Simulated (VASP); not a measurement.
# Which face does V expose?

Which face of V is cheapest, and which holds its electrons hardest?

Main program and level: VASP 6.6.1; PBE, no spin polarisation; plane waves and PAW (V).

## Step 1: Set-up

The structure is cubic, space group Im-3m (No. 229). Conventional cell: a = 3.020 Å, b = 3.020 Å, c = 3.020 Å, α = 90.00°, β = 90.00°, γ = 90.00°. Nearest to V lie 8 V at 2.62 Å.

## Step 2: The bulk reference, job relaxation, k-mesh 18×18×18

The bulk crystal is relaxed first, so that the slabs are cut at this functional's lattice.

File INCAR:

```
SYSTEM = V
PREC = Accurate
ENCUT = 420
EDIFF = 1E-06
NELM = 120
ISMEAR = 1
SIGMA = 0.15
LREAL = .FALSE.
ALGO = Normal
GGA = PE
NBANDS = 8
LASPH = .TRUE.
LORBIT = 11
LWAVE = .FALSE.
LCHARG = .FALSE.
KPAR = 4
IBRION = 2
NSW = 30
ISIF = 3
EDIFFG = -0.01
POTIM = 0.4
```

File POSCAR:

```
V
1.0
   -1.5100000000      1.5100000000      1.5100000000
    1.5100000000     -1.5100000000      1.5100000000
    1.5100000000      1.5100000000     -1.5100000000
V
1
Direct
    0.0000000000      0.0000000000      0.0000000000
```

File KPOINTS:

```
Automatic mesh
0
Gamma
18 18 18
0 0 0
```

PAW data sets: V (PBE family, release 64).

Launch:

```
$ mpirun -np 4 vasp_std
```

What it wrote:

```text
[banner, memory and clock lines left out]
running    4 mpi-ranks, on    1 nodes
 distrk:  each k-point on    1 cores,    4 groups
 distr:  one band on    1 cores,    1 groups

 POSCAR found type information on POSCAR V
 POSCAR found :  1 types and       1 ions
 LDA part: xc-table for (Slater+PW92), standard interpolation
 POSCAR, INCAR and KPOINTS ok, starting setup
 FFT: planning ... GRIDC
 FFT: planning ... GRID_SOFT
 FFT: planning ... GRID
 WAVECAR not read
 entering main loop
       N       E                     dE             d eps       ncg     rms          rms(c)
DAV:   1    -0.943765822929E+00   -0.94377E+00   -0.18806E+03  3200   0.506E+02
DAV:   2    -0.103205953482E+02   -0.93768E+01   -0.86766E+01  3200   0.597E+01
DAV:   3    -0.103746514294E+02   -0.54056E-01   -0.54014E-01  3992   0.662E+00
DAV:   4    -0.103749699646E+02   -0.31854E-03   -0.31853E-03  3560   0.419E-01
DAV:   5    -0.103749735075E+02   -0.35430E-05   -0.35435E-05  4024   0.359E-02    0.115E+01
DAV:   6    -0.899409590073E+01    0.13809E+01   -0.47857E+00  3360   0.323E+01    0.184E+00
DAV:   7    -0.894096789119E+01    0.53128E-01   -0.14189E-01  3952   0.484E+00    0.121E+00
DAV:   8    -0.892997712337E+01    0.10991E-01   -0.60834E-03  3240   0.112E+00    0.222E-01
DAV:   9    -0.892957089919E+01    0.40622E-03   -0.10268E-03  4392   0.244E-01    0.700E-02
DAV:  10    -0.892950962133E+01    0.61278E-04   -0.33970E-05  4432   0.639E-02    0.484E-03
DAV:  11    -0.892950763423E+01    0.19871E-05   -0.90046E-07  1776   0.997E-03    0.126E-03
DAV:  12    -0.892950821284E+01   -0.57861E-06   -0.60562E-08  1576   0.383E-03
   1 F= -.89295082E+01 E0= -.89295909E+01  d E =-.892951E+01
 curvature:   0.00 expect dE= 0.000E+00 dE for cont linesearch  0.000E+00
 trial: gam= 0.00000 g(F)=  0.523E-63 g(S)=  0.457E-01 ort = 0.000E+00 (trialstep = 0.100E+01)
 search vector abs. value=  0.457E-01
 bond charge predicted
       N       E                     dE             d eps       ncg     rms          rms(c)
DAV:   1    -0.898335738161E+01   -0.53850E-01   -0.29167E+00  3120   0.266E+01    0.245E+00
DAV:   2    -0.893926450529E+01    0.44093E-01   -0.14699E-01  3640   0.553E+00    0.483E-01
DAV:   3    -0.893586370466E+01    0.34008E-02   -0.45295E-03  4520   0.711E-01    0.138E-01
DAV:   4    -0.893520445453E+01    0.65925E-03   -0.12031E-03  3256   0.369E-01    0.470E-02
DAV:   5    -0.893520973264E+01   -0.52781E-05   -0.49409E-06  3784   0.171E-02    0.103E-02
DAV:   6    -0.893520682522E+01    0.29074E-05   -0.33523E-07  2160   0.729E-03    0.192E-04
DAV:   7    -0.893520692156E+01   -0.96336E-07   -0.10536E-08  1560   0.108E-03
   2 F= -.89352069E+01 E0= -.89351462E+01  d E =-.569871E-02
 trial-energy change:   -0.005699  1 .order   -0.004545   -0.045710    0.036620
 step:   0.5757(harm=  0.5552)  dis= 0.00000  next Energy=    -8.942887 (dE=-0.134E-01)
 bond charge predicted
       N       E                     dE             d eps       ncg     rms          rms(c)
DAV:   1    -0.895155161154E+01   -0.16345E-01   -0.53542E-01  3120   0.117E+01    0.101E+00
DAV:   2    -0.894375167443E+01    0.77999E-02   -0.28018E-02  3696   0.235E+00    0.233E-01
DAV:   3    -0.894314583764E+01    0.60584E-03   -0.62857E-04  4552   0.236E-01    0.837E-02
DAV:   4    -0.894301010361E+01    0.13573E-03   -0.27455E-04  3264   0.177E-01    0.136E-02
DAV:   5    -0.894300780448E+01    0.22991E-05   -0.26213E-06  3424   0.201E-02    0.189E-03
DAV:   6    -0.894300822709E+01   -0.42261E-06   -0.48210E-08  1840   0.310E-03
   3 F= -.89430082E+01 E0= -.89430131E+01  d E =-.135000E-01
 curvature:  -0.28 expect dE=-0.153E-10 dE for cont linesearch -0.153E-10
 trial: gam= 0.00000 g(F)=  0.211E-63 g(S)=  0.551E-10 ort =-0.159E-05 (trialstep = 0.915E+00)
 search vector abs. value=  0.155E-09
 reached required accuracy - stopping structural energy minimisation
```

It took 21 s on 4 MPI ranks of AMD EPYC 7R43, shared host; peak memory 0.44 GiB; 81 s of CPU time.

The logs omit lines about the potential files and the build; timing stands in the text.

Parts of OUTCAR (step 2):

```text
ion  position               nearest neighbor table
   1  0.000  0.000  0.000-

  LATTYP: Found a body centered cubic cell.
 ALAT       =     3.0200000000

 Subroutine GETGRP returns: Found 48 space group operations
 (whereof 48 operations were pure point group operations)

The static configuration has the point symmetry O_h .

 Found    195 irreducible k-points:

   k-points           NKPTS =    195   k-points in BZ     NKDIM =    195   number of bands    NBANDS=      8

   dimension x,y,z NGX =    18 NGY =   18 NGZ =   18
   dimension x,y,z NGXF=    36 NGYF=   36 NGZF=   36

   ENCUT  =  420.0 eV  30.87 Ry    5.56 a.u.   4.37  4.37  4.37*2*pi/ulx,y,z

   NELECT =       5.0000    total number of electrons

 k-points in reciprocal lattice and weights: Automatic mesh
   0.00000000  0.00000000  0.00000000       0.000
   0.05555556  0.00000000  0.00000000       0.002
   0.11111111  0.00000000  0.00000000       0.002
   0.16666667  0.00000000  0.00000000       0.002
   0.22222222  0.00000000  0.00000000       0.002
   0.27777778  0.00000000  0.00000000       0.002
   0.33333333  0.00000000  0.00000000       0.002
   0.38888889  0.00000000  0.00000000       0.002
   0.44444444  0.00000000  0.00000000       0.002
[...]
0.50000000  0.50000000  0.44444444       0.002
   0.50000000  0.50000000  0.50000000       0.000

 average (electrostatic) potential at core
       1 -38.9955

 E-fermi :   6.3199

 k-point     1 :       0.0000    0.0000    0.0000
  band No.  band energies     occupation
      1      -0.2438      2.00000
      2       6.7130     -0.00133
      3       6.7130     -0.00133
      4       6.7130     -0.00133
      5       8.7504     -0.00000
      6       8.7504     -0.00000
    ...

 k-point     2 :       0.0556    0.0000    0.0000
  band No.  band energies     occupation
      1      -0.1171      2.00000
      2       6.6590     -0.00631
      3       6.7025     -0.00184
      4       6.8041     -0.00005
      5       8.6878     -0.00000
      6       8.7541     -0.00000
    ...

 k-point     3 :       0.1111    0.0000    0.0000
  band No.  band energies     occupation
      1       0.2526      2.00000
      2       6.5064     -0.07081
      3       6.6541     -0.00715
      4       7.0717     -0.00000
      5       8.5427     -0.00000
      6       8.7674     -0.00000
    ...

  Total        0.0000218      0.0000218      0.0000218     -0.0000000      0.0000000      0.0000000
  in kB        0.0026475      0.0026475      0.0026475     -0.0000000      0.0000000      0.0000000
  external PRESSURE =       0.0026475 kB  Pullay stress =       0.0000000 kB

  energy-cutoff  :      420.00
  volume of cell :       13.20
      direct lattice vectors                 reciprocal lattice vectors
    -1.488918071  1.488918071  1.488918071     0.000000000  0.335814314  0.335814314
     1.488918071 -1.488918071  1.488918071     0.335814314  0.000000000  0.335814314
     1.488918071  1.488918071 -1.488918071     0.335814314  0.335814314  0.000000000

 POSITION                                       TOTAL-FORCE (eV/Angst)
 -----------------------------------------------------------------------------------
      0.00000      0.00000      0.00000         0.000000      0.000000     -0.000000
 -----------------------------------------------------------------------------------
    total drift:                               -0.000000     -0.000000      0.000000

  FREE ENERGIE OF THE ION-ELECTRON SYSTEM (eV)
  ---------------------------------------------------
  free  energy   TOTEN  =        -8.9430082271 eV

  energy  without entropy=       -8.9430227900  energy(sigma->0) =       -8.94301308

 reached required accuracy - stopping structural energy minimisation

 total charge
# of ion       s       p       d       tot
------------------------------------------
    1        0.588   0.664   3.579   4.831

[... 3 further parts left out ...]
```

Its electron count is odd, so without a moment it is a metal by construction. The data set V keeps the semicore shell frozen, which is cheaper and a little less accurate. The run keeps the 48 symmetry operations of its start, so it cannot find a distortion of lower symmetry.

Step by step:

```csv
step,energy less that of the first step (eV),largest force (eV/Å),pressure (GPa),volume (Å³)
1,0.0000,0.0000,-7.31,13.77
2,-0.0057,0.0000,6.30,12.79
3,-0.0135,0.0000,0.00,13.20
```

```csv
"conventional cell, symmetrised",before,after,change
a (Å),3.020,2.978,-1.4 %
b (Å),3.020,2.978,-1.4 %
c (Å),3.020,2.978,-1.4 %
volume (Å³/atom),13.77,13.20,-4.1 %
```

Final coordinates:

```xyz
1
Lattice="-1.4889 1.4889 1.4889 1.4889 -1.4889 1.4889 1.4889 1.4889 -1.4889" Properties=species:S:1:pos:R:3 pbc="T T T"
V     0.0000    0.0000    0.0000
```

Numbers from this step:

| Quantity | Value |
| --- | --- |
| electronic cycles | 25 |
| electrons | 5 |
| free energy (TOTEN) | -8.943 eV |
| Fermi energy | 6.320 eV |
| metallic | yes |

The run ended after 3 ionic steps, 0.014 eV below its first step, once forces and stress met EDIFFG = -0.01.

Energy at zero smearing: -8.94301 eV.

## Step 3: The bulk reference, job self-consistent run, k-mesh 22×22×22

File INCAR:

```
SYSTEM = V
PREC = Normal
ENCUT = 320
EDIFF = 1E-06
NELM = 120
ISMEAR = 1
SIGMA = 0.15
LREAL = .FALSE.
ALGO = Fast
GGA = PE
NBANDS = 8
LASPH = .TRUE.
LORBIT = 11
LWAVE = .FALSE.
LCHARG = .FALSE.
KPAR = 4
```

File POSCAR:

```
V
1.0
   -1.4889180705      1.4889180705      1.4889180705
    1.4889180705     -1.4889180705      1.4889180705
    1.4889180705      1.4889180705     -1.4889180705
V
1
Direct
    0.0000000000      0.0000000000      0.0000000000
```

File KPOINTS:

```
Automatic mesh
0
Gamma
22 22 22
0 0 0
```

Launch:

```
$ mpirun -np 4 vasp_std
```

What it wrote:

```text
[... set-up lines as in an earlier step ...]
 entering main loop
       N       E                     dE             d eps       ncg     rms          rms(c)
DAV:   1    -0.303401846660E+01   -0.30340E+01   -0.16515E+03  5456   0.426E+02
DAV:   2    -0.102597166423E+02   -0.72257E+01   -0.67437E+01  5392   0.533E+01
DAV:   3    -0.103004453387E+02   -0.40729E-01   -0.40697E-01  6656   0.567E+00
DAV:   4    -0.103006728655E+02   -0.22753E-03   -0.22752E-03  5944   0.343E-01
DAV:   5    -0.103006753008E+02   -0.24353E-05   -0.24348E-05  6856   0.289E-02    0.121E+01
RMM:   6    -0.900344907253E+01    0.12972E+01   -0.13300E+00  5899   0.165E+01    0.181E+00
RMM:   7    -0.895048102828E+01    0.52968E-01   -0.16476E-01  5767   0.358E+00    0.118E+00
RMM:   8    -0.894108165201E+01    0.93994E-02   -0.36922E-02  5929   0.209E+00    0.168E-01
RMM:   9    -0.894209026323E+01   -0.10086E-02   -0.93144E-03  6284   0.706E-01    0.145E-01
RMM:  10    -0.894206817546E+01    0.22088E-04   -0.29046E-03  5917   0.839E-01    0.143E-01
RMM:  11    -0.894199207300E+01    0.76102E-04   -0.46105E-04  6183   0.163E-01    0.660E-02
RMM:  12    -0.894196515631E+01    0.26917E-04   -0.76634E-05  5986   0.801E-02    0.227E-02
RMM:  13    -0.894196002160E+01    0.51347E-05   -0.16903E-05  6059   0.416E-02    0.494E-03
RMM:  14    -0.894196006879E+01   -0.47185E-07   -0.57949E-06  5225   0.204E-02
   1 F= -.89419601E+01 E0= -.89419344E+01  d E =-.771101E-04
```

The job ended after 8.4 s (4 MPI ranks; peak memory 0.35 GiB; 30 s of CPU time).

OUTCAR, selected parts (step 3):

```text
  LATTYP: Found a body centered cubic cell.
 ALAT       =     2.9778361410

The static configuration has the point symmetry O_h .

 Found    328 irreducible k-points:

   k-points           NKPTS =    328   k-points in BZ     NKDIM =    328   number of bands    NBANDS=      8

   dimension x,y,z NGX =    12 NGY =   12 NGZ =   12
   dimension x,y,z NGXF=    24 NGYF=   24 NGZF=   24

   ENCUT  =  320.0 eV  23.52 Ry    4.85 a.u.   3.76  3.76  3.76*2*pi/ulx,y,z

   NELECT =       5.0000    total number of electrons

 E-fermi :   6.3238

 k-point     1 :       0.0000    0.0000    0.0000
  band No.  band energies     occupation
      1      -0.2438      2.00000
      2       6.7115     -0.00157
      3       6.7115     -0.00157
      4       6.7115     -0.00157
      5       8.7488     -0.00000
      6       8.7488     -0.00000
    ...

 k-point     2 :       0.0455    0.0000    0.0000
  band No.  band energies     occupation
      1      -0.1588      2.00000
      2       6.6752     -0.00455
      3       6.7048     -0.00193
      4       6.7726     -0.00020
      5       8.7061     -0.00000
      6       8.7513     -0.00000
    ...

  Total        0.0010870      0.0010870      0.0010870      0.0000000      0.0000000      0.0000000
  in kB        0.1319072      0.1319072      0.1319072      0.0000000      0.0000000      0.0000000
  external PRESSURE =       0.1319072 kB  Pullay stress =       0.0000000 kB

  energy-cutoff  :      320.00
  volume of cell :       13.20
      direct lattice vectors                 reciprocal lattice vectors
    -1.488918071  1.488918071  1.488918071     0.000000000  0.335814314  0.335814314
     1.488918071 -1.488918071  1.488918071     0.335814314  0.000000000  0.335814314
     1.488918071  1.488918071 -1.488918071     0.335814314  0.335814314  0.000000000

 POSITION                                       TOTAL-FORCE (eV/Angst)
 -----------------------------------------------------------------------------------
      0.00000      0.00000      0.00000        -0.000000      0.000000     -0.000000
 -----------------------------------------------------------------------------------
    total drift:                               -0.000000      0.000000      0.000000

  FREE ENERGIE OF THE ION-ELECTRON SYSTEM (eV)
  ---------------------------------------------------
  free  energy   TOTEN  =        -8.9419600688 eV

  energy  without entropy=       -8.9418829587  energy(sigma->0) =       -8.94193437

 total charge
# of ion       s       p       d       tot
------------------------------------------
    1        0.587   0.666   3.578   4.831

[... 2 parts as in an earlier step ...]

[... 6 further parts left out ...]
```

This step gave:

- electronic cycles: 14
- free energy (TOTEN): -8.942 eV
- Fermi energy: 6.324 eV

Energy at zero smearing: -8.94193 eV.

The run ends at a pressure of 0.01 GPa.

[end of part 1 of 6]

[Lines on the potential files, build, host, timing and source positions are cut from VASP's logs without a mark.]

[Logs are printed without paths, hosts, clocks, repeated set-up lines and the standing remarks that a program may print on its own settings, such as how far it seeks lower states.]

[Hosts, paths, dates, database ids (printed as entryN), source tags and the programs' standing remarks are cut or masked in the printed files.]

[Runs that stopped without an error message from VASP are left out.]

[In band tables of VASP the shares of atoms and orbitals are scaled to a sum of 1 inside the atoms' spheres.]
